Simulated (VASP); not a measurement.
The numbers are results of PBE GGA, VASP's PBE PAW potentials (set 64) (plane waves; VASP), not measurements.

VASP input:

### INCAR
```
! general
SYSTEM =Mg(AlGe)2
PREC   =Accurate
ENCUT  =400
LREAL  =F
LASPH  =T

! electronic loop
EDIFF  =1E-4
NELM   =100
ALGO   =Normal
LMAXMIX=4

! smearing
ISMEAR =1
SIGMA  =0.1

! functional
GGA    =PE

! ions
ISIF   =2

! output
LWAVE  =F
LCHARG =F
```

POSCAR:
```
Mg(AlGe)2
4.093560
  1.0000000000   0.0000000000   0.0000000000
 -0.5000000000   0.8660254155   0.0000000000
  0.0000000000   0.0000000000   1.6499379513
Mg Al Ge
1 2 2
Cart
  0.0000000000   0.0000000000   0.0000000000
  0.5000005000   0.2886748498   0.6065006915
 -0.0000005000   0.5773505657   1.0434372598
  0.5000005000   0.2886748498   1.2489205323
 -0.0000005000   0.5773505657   0.4010174191
```

File KPOINTS:
```
K-points
0
gamma
8 8 4
```

POTCAR, in this order: Mg Al Ge_d (PBE.64 set). Program: vasp_std.

The resulting files:

OUTCAR:
```
 ion  position               nearest neighbor table
   1  0.000  0.000  0.000-   4 2.88   5 2.88   4 2.88   5 2.88   4 2.88   5 2.88   2 3.43   3 3.43
                             3 3.43   2 3.43   2 3.43   3 3.43
   2  0.667  0.333  0.368-   5 2.51   5 2.51   5 2.51   4 2.63   3 2.96   3 2.96   3 2.96   1 3.43
                             1 3.43   1 3.43
   3  0.333  0.667  0.632-   4 2.51   4 2.51   4 2.51   5 2.63   2 2.96   2 2.96   2 2.96   1 3.43
                             1 3.43   1 3.43
   4  0.667  0.333  0.757-   3 2.51   3 2.51   3 2.51   2 2.63   1 2.88   1 2.88   1 2.88
   5  0.333  0.667  0.243-   2 2.51   2 2.51   2 2.51   3 2.63   1 2.88   1 2.88   1 2.88
  LATTYP: Found a hexagonal cell.
 ALAT       =     4.0935600000
 C/A-ratio  =     1.6499379513
 Subroutine PRICEL returns:
 Original cell was already a primitive cell.
 Subroutine GETGRP returns: Found 12 space group operations
The static configuration has the point symmetry D_3d.
The dynamic configuration has the point symmetry D_3d.
 Subroutine INISYM returns: Found 12 space group operations
 Subroutine IBZKPT returns following result:
 Found     35 irreducible k-points:

 Following reciprocal coordinates:
            Coordinates               Weight
  0.000000  0.000000  0.000000      1.000000
  0.125000 -0.000000  0.000000      6.000000
...
```

### OSZICAR
```
       N       E                     dE             d eps       ncg     rms          rms(c)
DAV:   1     0.232087239881E+03    0.23209E+03   -0.15950E+04  1684   0.280E+03
DAV:   2     0.158014930281E+02   -0.21629E+03   -0.21171E+03  1570   0.593E+02
DAV:   3    -0.178334731213E+02   -0.33635E+02   -0.33187E+02  1816   0.155E+02
DAV:   4    -0.190616085032E+02   -0.12281E+01   -0.12272E+01  1822   0.336E+01
DAV:   5    -0.190914547341E+02   -0.29846E-01   -0.29844E-01  2026   0.556E+00    0.464E+00
DAV:   6    -0.185719179460E+02    0.51954E+00   -0.71368E-01  1890   0.367E+00    0.257E+00
DAV:   7    -0.184425924255E+02    0.12933E+00   -0.49061E-01  1742   0.364E+00    0.609E-01
DAV:   8    -0.184400547573E+02    0.25377E-02   -0.47013E-02  1852   0.201E+00    0.260E-01
DAV:   9    -0.184399770605E+02    0.77697E-04   -0.56795E-03  1798   0.562E-01    0.861E-02
DAV:  10    -0.184398141654E+02    0.16290E-03   -0.71631E-04  1488   0.195E-01    0.247E-02
DAV:  11    -0.184398305466E+02   -0.16381E-04   -0.90098E-05  1130   0.711E-02
   1 F= -.18439831E+02 E0= -.18439455E+02  d E =-.112548E-02
```

OUTCAR:
```
------------------------ aborting loop because EDIFF is reached ----------------------------------------
  FORCE on cell =-STRESS in cart. coord.  units (eV):
  Direction    XX          YY          ZZ          XY          YZ          ZX
  --------------------------------------------------------------------------------------
  Total        1.3165835      1.3165835      0.9426977      0.0000000     -0.0000000     -0.0000000
  in kB       21.5207423     21.5207429     15.4092425      0.0000000     -0.0000000     -0.0000000
  external PRESSURE =      19.4835759 kB  Pullay stress =       0.0000000 kB
  volume of cell :       98.02
      direct lattice vectors                 reciprocal lattice vectors
     4.093560000  0.000000000  0.000000000     0.244286147  0.141038671  0.000000000
    -2.046780000  3.545127000  0.000000000     0.000000000  0.282077342  0.000000000
     0.000000000  0.000000000  6.754120000     0.000000000  0.000000000  0.148057778
 POSITION                                       TOTAL-FORCE (eV/Angst)
 -----------------------------------------------------------------------------------
      0.00000      0.00000      0.00000         0.000000      0.000000     -0.000000
      2.04678      1.18171      2.48275         0.000000     -0.000000      0.023595
     -0.00000      2.36342      4.27137         0.000000      0.000000     -0.023595
      2.04678      1.18171      5.11253        -0.000000      0.000000      0.300655
     -0.00000      2.36342      1.64159        -0.000000     -0.000000     -0.300655
 -----------------------------------------------------------------------------------
    total drift:                                0.000000     -0.000000      0.000000
  FREE ENERGIE OF THE ION-ELECTRON SYSTEM (eV)
  ---------------------------------------------------
  free  energy   TOTEN  =       -18.4398305466 eV

  energy  without entropy=      -18.4387050624  energy(sigma->0) =      -18.43945539
```
(Selected blocks of OUTCAR.)

The structure comes from a computed database's Al2MgGe2 entry (P-3m1); how it stands against other phases isn't given here. The cell was not relaxed at this level. The run is one of a series of settings (EDIFF = 1E-4 against the base run), some of them coarse on purpose.
